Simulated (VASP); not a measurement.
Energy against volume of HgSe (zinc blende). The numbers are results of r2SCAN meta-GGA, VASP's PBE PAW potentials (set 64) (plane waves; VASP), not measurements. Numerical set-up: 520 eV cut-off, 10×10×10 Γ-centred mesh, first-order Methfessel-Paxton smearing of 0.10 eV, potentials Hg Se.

```json
[
 {"V (Å³/atom)": "27.901", "E (eV/atom)": "-32.05572"},
 {"V (Å³/atom)": "28.791", "E (eV/atom)": "-32.07031"},
 {"V (Å³/atom)": "29.681", "E (eV/atom)": "-32.07490"},
 {"V (Å³/atom)": "30.572", "E (eV/atom)": "-32.07112"}
]
```

Question: Fit these four points and predict the energy of the run at 31.462 Å³/atom.

Answer: A cubic in V^(−2/3), the third-order Birch-Murnaghan form, passes through the four points with V0 = 29.70 Å³/atom and B0 = 50 GPa, and gives -32.0603 eV/atom there. The run gave -32.0603 eV/atom, -0.0 meV/atom from the fit; all five points give B0 = 50 GPa.

The compound is HgSe in the zinc blende structure. It was relaxed first, which changed the volume by +6 %.
